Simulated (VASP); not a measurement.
# MnF2 with PBE + U: from relaxation to properties, part 11 of 13

Aim: relax MnF2 with PBE + U, compute its properties on that cell and hold them against experiment. The start is a cell from a database of measured crystal structures.

VASP 6.6.1, plane waves and PAW; the level of theory is named at each step.

Still holding for the runs below: The magnetic order is the lowest of the few collinear ones that converged above; longer or canted patterns were not tried.

So far, gap on the k-mesh (eV): step 2 (magnetic order: ferromagnetic) 2.75; step 6 (magnetic order: antiferromagnetic, q = (1/2, 1/2, 0)) 3.53; step 8 (full relaxation (PBE + U)) 3.87; step 9 (second relaxation) 3.87; step 12 (total and projected DOS (PBE + U)) 3.87. The relaxed cell has a = 4.967, c = 3.353 Å (conventional setting).

### Step 13. Vibrations at Γ (PBE + U)

Level of this step: PBE, DFT+U (Mn d 5 eV), spin-polarised from an antiferromagnetic start; plane waves and PAW (Mn_pv, F) (VASP).

Zone-centre modes test whether the atoms sit at a minimum within this cell. IBRION = 6 takes the force constants from differences of forces between displaced cells, so the forces must be tight.

Contents of INCAR:

```
SYSTEM = MnF2
PREC = Accurate
ENCUT = 520
EDIFF = 1E-08
NELM = 100
ISMEAR = 0
SIGMA = 0.05
LREAL = .FALSE.
ALGO = Normal
GGA = PE
NBANDS = 36
ISPIN = 2
MAGMOM = 4.702 -4.702 -0.015 0.015 -0.015 0.015
LDAU = .TRUE.
LDAUTYPE = 2
LDAUL = 2 -1
LDAUU = 5 0
LDAUJ = 0 0
LDAUPRINT = 1
LASPH = .TRUE.
LMAXMIX = 4
LORBIT = 11
LWAVE = .FALSE.
LCHARG = .FALSE.
KPAR = 8
IBRION = 6
NFREE = 2
POTIM = 0.015
ISIF = 2
NSW = 1
```

Contents of POSCAR:

```
MnF2
1.0
    4.9671837439      0.0000000000      0.0000000000
    0.0000000000      4.9671837439      0.0000000000
    0.0000000000      0.0000000000      3.3528814683
Mn F
2 4
Direct
    0.0000000000      0.0000000000      0.0000000000
    0.5000000000      0.5000000000      0.5000000000
    0.3049592447      0.3049592447      0.0000000000
    0.1950407553      0.8049592447      0.5000000000
    0.6950407553      0.6950407553      0.0000000000
    0.8049592447      0.1950407553      0.5000000000
```

Contents of KPOINTS:

```
Automatic mesh
0
Gamma
5 5 7
0 0 0
```

Potentials, in the order of the species: Mn_pv and F (PBE family, release 64).

The run is started by

```
$ mpirun -np 8 vasp_std
```

What it wrote:

```text
[... set-up lines as in an earlier step ...]
 entering main loop
       N       E                     dE             d eps       ncg     rms          rms(c)
DAV:   1     0.699951261581E+03    0.69995E+03   -0.30769E+04  3528   0.168E+03
DAV:   2     0.292977410797E+02   -0.67065E+03   -0.63684E+03  3776   0.493E+02
DAV:   3    -0.363415301503E+02   -0.65639E+02   -0.65027E+02  3756   0.168E+02
DAV:   4    -0.376071628809E+02   -0.12656E+01   -0.12630E+01  3888   0.255E+01
DAV:   5    -0.376237240904E+02   -0.16561E-01   -0.16560E-01  3684   0.308E+00    0.197E+01
DAV:   6    -0.362489299588E+02    0.13748E+01   -0.22125E+01  3892   0.352E+01    0.146E+01
DAV:   7    -0.371846460976E+02   -0.93572E+00   -0.19658E+00  3788   0.151E+01    0.910E+00
DAV:   8    -0.358750136463E+02    0.13096E+01   -0.84581E-01  4368   0.112E+01    0.606E+00
DAV:   9    -0.375813519490E+02   -0.17063E+01   -0.18243E-01  3888   0.710E+00    0.101E+00
DAV:  10    -0.375849385863E+02   -0.35866E-02   -0.69474E-02  3792   0.184E+00    0.464E-01
DAV:  11    -0.375858904061E+02   -0.95182E-03   -0.14699E-03  3748   0.322E-01    0.333E-01
DAV:  12    -0.375852415690E+02    0.64884E-03   -0.39942E-03  3580   0.576E-01    0.242E-01
DAV:  13    -0.375854014108E+02   -0.15984E-03   -0.59173E-04  3856   0.164E-01    0.951E-02
DAV:  14    -0.375853863752E+02    0.15036E-04   -0.74569E-05  3588   0.115E-01    0.440E-02
DAV:  15    -0.375853808664E+02    0.55088E-05   -0.67173E-05  3556   0.567E-02    0.203E-02
DAV:  16    -0.375853830216E+02   -0.21552E-05   -0.47555E-06  3776   0.295E-02    0.343E-03
DAV:  17    -0.375853833245E+02   -0.30293E-06   -0.18176E-06  3748   0.928E-03    0.214E-03
DAV:  18    -0.375853832963E+02    0.28219E-07   -0.24885E-07  3668   0.333E-03    0.169E-03
DAV:  19    -0.375853833545E+02   -0.58209E-07   -0.18081E-08  3100   0.909E-04    0.792E-04
DAV:  20    -0.375853833642E+02   -0.96870E-08   -0.16752E-09  2052   0.436E-04
   1 F= -.37585383E+02 E0= -.37585383E+02  d E =-.139693E-19  mag=     0.0000
 Found     4 degrees of freedom:
 Finite differences POTIM= 0.01500 DOF=   4
 bond charge predicted
       N       E                     dE             d eps       ncg     rms          rms(c)
DAV:   1    -0.375492221808E+02    0.36161E-01   -0.11750E+00 10764   0.185E+01    0.111E+00
DAV:   2    -0.375821883438E+02   -0.32966E-01   -0.26219E-01  7672   0.270E+00    0.462E-01
DAV:   3    -0.375843793333E+02   -0.21910E-02   -0.86700E-03  7952   0.634E-01    0.128E-01
DAV:   4    -0.375844030676E+02   -0.23734E-04   -0.42252E-04  8780   0.115E-01    0.911E-02
DAV:   5    -0.375843815524E+02    0.21515E-04   -0.34193E-05  9240   0.842E-02    0.540E-02
DAV:   6    -0.375843784458E+02    0.31066E-05   -0.19311E-05  9620   0.735E-02    0.717E-03
DAV:   7    -0.375843794764E+02   -0.10306E-05   -0.84256E-06  7852   0.250E-02    0.390E-03
DAV:   8    -0.375843796292E+02   -0.15278E-06   -0.39370E-07  8824   0.539E-03    0.221E-03
DAV:   9    -0.375843797160E+02   -0.86835E-07   -0.40889E-07  8412   0.665E-03    0.135E-03
DAV:  10    -0.375843797142E+02    0.18754E-08   -0.48517E-08  8176   0.314E-03
   2 F= -.37584380E+02 E0= -.37584380E+02  d E =-.267404E-20  mag=    -0.0000
[...]
3 F= -.37584380E+02 E0= -.37584380E+02  d E =-.268162E-20  mag=    -0.0000
[...]
4 F= -.37584603E+02 E0= -.37584603E+02  d E =-.142973E-19  mag=    -0.0000
[...]
5 F= -.37584603E+02 E0= -.37584603E+02  d E =-.142804E-19  mag=    -0.0000
[...]
6 F= -.37584760E+02 E0= -.37584760E+02  d E =-.419036E-20  mag=    -0.0000
[...]
7 F= -.37584810E+02 E0= -.37584810E+02  d E =-.702708E-19  mag=     0.0000
[...]
8 F= -.37584912E+02 E0= -.37584912E+02  d E =-.121543E-19  mag=     0.0000
 Finite differences progress:
  Degree of freedom:   4/  4
  Displacement:        1/  2
  Total:               7/  8
 bond charge predicted
       N       E                     dE             d eps       ncg     rms          rms(c)
DAV:   1    -0.375783423241E+02    0.65699E-02   -0.47469E+00  7776   0.121E+01    0.279E-01
DAV:   2    -0.375852408774E+02   -0.68986E-02   -0.72421E-02  7976   0.153E+00    0.183E-01
DAV:   3    -0.375850230515E+02    0.21783E-03   -0.40696E-04  8716   0.171E-01    0.111E-01
DAV:   4    -0.375849033837E+02    0.11967E-03   -0.31104E-04  8380   0.137E-01    0.532E-02
DAV:   5    -0.375849122768E+02   -0.88931E-05   -0.10598E-04  8284   0.657E-02    0.176E-02
DAV:   6    -0.375849123555E+02   -0.78652E-07   -0.80335E-06  8188   0.206E-02    0.106E-02
DAV:   7    -0.375849121513E+02    0.20414E-06   -0.77125E-07  8204   0.745E-03    0.604E-03
DAV:   8    -0.375849122073E+02   -0.55979E-07   -0.52778E-07  8428   0.573E-03    0.156E-03
DAV:   9    -0.375849122453E+02   -0.38019E-07   -0.13513E-07  8404   0.272E-03    0.688E-04
DAV:  10    -0.375849122455E+02   -0.19099E-09   -0.15879E-08  6060   0.887E-04
   9 F= -.37584912E+02 E0= -.37584912E+02  d E =-.121421E-19  mag=     0.0000
 Finite differences progress:
  Degree of freedom:   4/  4
  Displacement:        2/  2
  Total:               8/  8
```

The job ended after 2.4 min (8 MPI ranks of AMD EPYC 9R45, shared host; peak memory 4.7 GiB; 19 min of CPU time).

Parts of OUTCAR (step 13):

```text
   NELECT =      54.0000    total number of electrons

atom =   1  type =  1  l = 2

 onsite density matrix

spin component  1

  0.9707 -0.0001 -0.0167 -0.0001 -0.0000
 -0.0001  0.9658  0.0001 -0.0151  0.0000
 -0.0167  0.0001  0.9607  0.0001 -0.0000
 -0.0001 -0.0151  0.0001  0.9658 -0.0000
 -0.0000  0.0000 -0.0000 -0.0000  0.9509

spin component  2

  0.0380 -0.0001 -0.0211 -0.0001  0.0000
 -0.0001  0.0313  0.0001 -0.0186  0.0000
 -0.0211  0.0001  0.0262  0.0001 -0.0000
 -0.0001 -0.0186  0.0001  0.0313 -0.0000
  0.0000  0.0000 -0.0000 -0.0000  0.0111

 occupancies and eigenvectors

  o =  0.0102  v =  0.0000  0.0000  0.0000  0.0000  0.0000 -0.6049 -0.0081 -0.7962 -0.0081  0.0000      0.0000  0.0000  0.0000  0.0000  0.0000  0.0000  0.0000  0.0000  0.0000  0.0000
  o =  0.0111  v =  0.0000  0.0000  0.0000  0.0000  0.0000 -0.0000  0.0001 -0.0000 -0.0001 -1.0000      0.0000  0.0000  0.0000  0.0000  0.0000  0.0000  0.0000  0.0000  0.0000  0.0000
  o =  0.0127  v =  0.0000  0.0000  0.0000  0.0000  0.0000 -0.0035  0.7071 -0.0117  0.7071 -0.0000      0.0000  0.0000  0.0000  0.0000  0.0000  0.0000  0.0000  0.0000  0.0000  0.0000
  o =  0.0499  v =  0.0000  0.0000  0.0000  0.0000  0.0000 -0.0000 -0.7071  0.0000  0.7071 -0.0002      0.0000  0.0000  0.0000  0.0000  0.0000  0.0000  0.0000  0.0000  0.0000  0.0000
  o =  0.0540  v =  0.0000  0.0000  0.0000  0.0000  0.0000  0.7963 -0.0030 -0.6049 -0.0030  0.0000      0.0000  0.0000  0.0000  0.0000  0.0000  0.0000  0.0000  0.0000  0.0000  0.0000
  o =  0.9483  v = -0.5979 -0.0013 -0.8016 -0.0013 -0.0000  0.0000  0.0000  0.0000  0.0000  0.0000      0.0000  0.0000  0.0000  0.0000  0.0000  0.0000  0.0000  0.0000  0.0000  0.0000
  o =  0.9507  v =  0.0024  0.7071 -0.0040  0.7071  0.0000  0.0000  0.0000  0.0000  0.0000  0.0000      0.0000  0.0000  0.0000  0.0000  0.0000  0.0000  0.0000  0.0000  0.0000  0.0000
  o =  0.9509  v = -0.0000 -0.0003 -0.0000  0.0003  1.0000  0.0000  0.0000  0.0000  0.0000  0.0000      0.0000  0.0000  0.0000  0.0000  0.0000  0.0000  0.0000  0.0000  0.0000  0.0000
  o =  0.9809  v = -0.0000  0.7071  0.0000 -0.7071  0.0004  0.0000  0.0000  0.0000  0.0000  0.0000      0.0000  0.0000  0.0000  0.0000  0.0000  0.0000  0.0000  0.0000  0.0000  0.0000
  o =  0.9831  v =  0.8016 -0.0030 -0.5979 -0.0030 -0.0000  0.0000  0.0000  0.0000  0.0000  0.0000      0.0000  0.0000  0.0000  0.0000  0.0000  0.0000  0.0000  0.0000  0.0000  0.0000

atom =   2  type =  1  l = 2

 onsite density matrix

spin component  1

  0.0380 -0.0004  0.0211 -0.0004 -0.0000
 -0.0004  0.0313 -0.0002  0.0186  0.0001
  0.0211 -0.0002  0.0262 -0.0002 -0.0000
 -0.0004  0.0186 -0.0002  0.0313 -0.0001
 -0.0000  0.0001 -0.0000 -0.0001  0.0111

spin component  2

  0.9707 -0.0003  0.0167 -0.0003 -0.0000
 -0.0003  0.9658 -0.0000  0.0151  0.0001
  0.0167 -0.0000  0.9607 -0.0000  0.0000
 -0.0003  0.0151 -0.0000  0.9658 -0.0001
 -0.0000  0.0001  0.0000 -0.0001  0.9509

 occupancies and eigenvectors

  o =  0.0102  v =  0.6048  0.0021 -0.7963  0.0021 -0.0000  0.0000  0.0000  0.0000  0.0000  0.0000      0.0000  0.0000  0.0000  0.0000  0.0000  0.0000  0.0000  0.0000  0.0000  0.0000
  o =  0.0111  v = -0.0000  0.0650  0.0000 -0.0650 -0.9958  0.0000  0.0000  0.0000  0.0000  0.0000      0.0000  0.0000  0.0000  0.0000  0.0000  0.0000  0.0000  0.0000  0.0000  0.0000
  o =  0.0127  v =  0.0000  0.7041 -0.0000 -0.7041  0.0920  0.0000  0.0000  0.0000  0.0000  0.0000      0.0000  0.0000  0.0000  0.0000  0.0000  0.0000  0.0000  0.0000  0.0000  0.0000
  o =  0.0498  v =  0.1182  0.6990  0.0935  0.6990 -0.0000  0.0000  0.0000  0.0000  0.0000  0.0000      0.0000  0.0000  0.0000  0.0000  0.0000  0.0000  0.0000  0.0000  0.0000  0.0000
  o =  0.0541  v = -0.7875  0.1066 -0.5976  0.1066  0.0000  0.0000  0.0000  0.0000  0.0000  0.0000      0.0000  0.0000  0.0000  0.0000  0.0000  0.0000  0.0000  0.0000  0.0000  0.0000
[...]
0.968803  3.998380  1.676441    -0.072437   -0.065114   -0.000000
      3.452395  3.452395  0.000000    -0.045551    0.032675    0.000000
      3.998380  0.968803  1.676441    -0.072437   -0.065114    0.000000

   8 f  =    7.449983 THz    46.809622 2PiTHz  248.504674 cm-1    30.810639 meV
             X         Y         Z           dx          dy          dz
      0.000000  0.000000  0.000000     0.650455   -0.114637   -0.000000
      2.483592  2.483592  1.676441    -0.688643    0.253534    0.000000
      1.514789  1.514789  0.000000     0.065114   -0.072437   -0.000000
      0.968803  3.998380  1.676441    -0.032675   -0.045551   -0.000000
      3.452395  3.452395  0.000000     0.065114   -0.072437    0.000000
      3.998380  0.968803  1.676441    -0.032675   -0.045551    0.000000

   9 f  =    7.042695 THz    44.250555 2PiTHz  234.919003 cm-1    29.126231 meV
             X         Y         Z           dx          dy          dz
      0.000000  0.000000  0.000000    -0.000000   -0.000000    0.000000
      2.483592  2.483592  1.676441     0.000000    0.000000    0.000000
      1.514789  1.514789  0.000000     0.000000   -0.000000   -0.700833
      0.968803  3.998380  1.676441     0.000000    0.000000    0.093986
      3.452395  3.452395  0.000000    -0.000000    0.000000    0.700833
      3.998380  0.968803  1.676441    -0.000000   -0.000000   -0.093986

  10 f  =    7.042695 THz    44.250555 2PiTHz  234.919003 cm-1    29.126231 meV
             X         Y         Z           dx          dy          dz
      0.000000  0.000000  0.000000    -0.000000   -0.000000    0.000000
      2.483592  2.483592  1.676441     0.000000   -0.000000   -0.000000
      1.514789  1.514789  0.000000     0.000000   -0.000000   -0.093986
      0.968803  3.998380  1.676441     0.000000    0.000000   -0.700833
      3.452395  3.452395  0.000000    -0.000000    0.000000    0.093986
      3.998380  0.968803  1.676441    -0.000000   -0.000000    0.700833

  11 f  =    6.653511 THz    41.805245 2PiTHz  221.937251 cm-1    27.516700 meV
             X         Y         Z           dx          dy          dz
      0.000000  0.000000  0.000000    -0.000000    0.000000    0.000000
      2.483592  2.483592  1.676441     0.000000    0.000000    0.000000
      1.514789  1.514789  0.000000     0.353553   -0.353553    0.000000
      0.968803  3.998380  1.676441     0.353553    0.353553    0.000000
      3.452395  3.452395  0.000000    -0.353553    0.353553   -0.000000
      3.998380  0.968803  1.676441    -0.353553   -0.353553   -0.000000

  12 f  =    4.763239 THz    29.928311 2PiTHz  158.884541 cm-1    19.699164 meV
             X         Y         Z           dx          dy          dz
      0.000000  0.000000  0.000000    -0.192749   -0.090851   -0.000000
      2.483592  2.483592  1.676441    -0.348447   -0.304166    0.000000
      1.514789  1.514789  0.000000     0.039791   -0.092719    0.000000
      0.968803  3.998380  1.676441     0.420201    0.428465   -0.000000
      3.452395  3.452395  0.000000     0.039791   -0.092719    0.000000
      3.998380  0.968803  1.676441     0.420201    0.428465   -0.000000

  13 f  =    4.763239 THz    29.928311 2PiTHz  158.884541 cm-1    19.699164 meV
             X         Y         Z           dx          dy          dz
      0.000000  0.000000  0.000000     0.304166   -0.348447   -0.000000
      2.483592  2.483592  1.676441     0.090851   -0.192749    0.000000
      1.514789  1.514789  0.000000    -0.428465    0.420201    0.000000
      0.968803  3.998380  1.676441     0.092719    0.039791   -0.000000
      3.452395  3.452395  0.000000    -0.428465    0.420201    0.000000
      3.998380  0.968803  1.676441     0.092719    0.039791   -0.000000
    [... 42 further lines ...]
      0.968803  3.998380  1.676441    -0.153597    0.280761   -0.000000
      3.452395  3.452395  0.000000    -0.153305    0.280601   -0.000000
      3.998380  0.968803  1.676441    -0.153597    0.280761   -0.000000

 ELASTIC MODULI CONTR FROM IONIC RELAXATION (kBar)
 Direction    XX          YY          ZZ          XY          YZ          ZX
 --------------------------------------------------------------------------------
 XX          -3.5312      2.5713     -6.8960     -0.0000     -0.0000     -0.0000
 YY           2.5713     -3.5312     -6.8960      0.0000      0.0000      0.0000
 ZZ          -6.8960     -6.8960    -99.0798      0.0000      0.0000      0.0000
 XY          -0.0000      0.0000     -0.0000    -12.8294     -0.0000      0.0000
 YZ          -0.0000      0.0000      0.0000     -0.0000    -81.6844     -0.0000
 ZX          -0.0000      0.0000      0.0000      0.0000     -0.0000    -81.6846
 --------------------------------------------------------------------------------

[... 11 parts as in an earlier step ...]

[... 12 further parts left out ...]
[key lines of the parts left out:]
E-fermi :   0.8635
```

CONTCAR:

```
MnF2
   1.00000000000000
     4.9671837438999997    0.0000000000000000    0.0000000000000000
     0.0000000000000000    4.9671837438999997    0.0000000000000000
     0.0000000000000000    0.0000000000000000    3.3528814683000001
  Mn              F
     2     4
Direct
     0.0000000000000000    0.0000000000000000    0.0000000000000000
     0.5000000000000000    0.5000000000000000    0.5000000000000000
     0.3049592447000009    0.3049592447000009   -0.0044737638779713
     0.1950407552999991    0.8049592447000009    0.5000000000000000
     0.6950407552999991    0.6950407552999991    0.0000000000000000
     0.8049592447000009    0.1950407552999991    0.5000000000000000
```

The last energy, forces, stress and levels in OUTCAR belong to the last displaced cell, not to the cell of POSCAR.

This step gave:

```yaml
bands: 36
irreducible_k_points: 24
pressure_of_the_cell: -0.01742 GPa
largest_force_of_the_cell: 0.002490 eV/Å
```

Transverse limit, no LO-TO splitting. The modes at Γ (shares of kinetic energy by element, %):

```csv
mode,frequency (cm⁻¹),symmetry,Mn %,F %
1,-0.2,acoustic,59,41
2,-0.2,acoustic,59,41
3,-0.2,acoustic,59,41
4,67.5,Bg,0,100
5,121.0,Bu,76,24
6,158.9,Eu,26,74
7,158.9,Eu,26,74
8,221.9,A2g,0,100
9,234.9,Eg,0,100
10,234.9,Eg,0,100
11,248.5,Eu,97,3
12,248.5,Eu,97,3
13,284.6,A2u,41,59
14,319.6,Bu,24,76
15,326.1,A1g,0,100
16,349.1,Eu,18,82
17,349.1,Eu,18,82
18,454.6,Bg,0,100
```

Displacements in mode 4 (67.5 cm⁻¹), the largest set to 1:
```
Mn1  0.00  0.00  0.00
Mn2  0.00  0.00  0.00
F3   1.00 -1.00  0.00
F4  -1.00 -1.00  0.00
F5  -1.00  1.00  0.00
F6   1.00  1.00  0.00
```

Displacements in mode 18 (454.6 cm⁻¹), the largest set to 1:
```
Mn1  0.00  0.00  0.00
Mn2  0.00  0.00  0.00
F3  -1.00 -1.00  0.00
F4  -1.00  1.00  0.00
F5   1.00  1.00  0.00
F6   1.00 -1.00  0.00
```

The three acoustic modes lie within 0.2 cm⁻¹ of zero, and all others are real. By the characters of their eigenvectors the optical modes sort into (cm⁻¹) Raman active: Bg 67, Eg 235, A1g 326, Bg 455; infrared active: Eu 159, Eu 249, A2u 285, Eu 349; silent: Bu 121, A2g 222, Bu 320. B labels carry no number here, since it depends on the setting of the axes. With a centre of inversion no mode is active in both.

(Part 11 of 13 ends here.)

[Lines on the potential files, build, host, timing and source positions are cut from VASP's logs without a mark.]

[Logs are printed without paths, hosts, clocks, repeated set-up lines and the standing remarks that a program may print on its own settings, such as how far it seeks lower states.]

[Hosts, paths, dates, database ids (printed as entryN), source tags and the programs' standing remarks are cut or masked in the printed files.]

[A measured line is paired with the nearest computed mode of its activity, which favours agreement.]

[In band tables of VASP the shares of atoms and orbitals are scaled to a sum of 1 inside the atoms' spheres.]
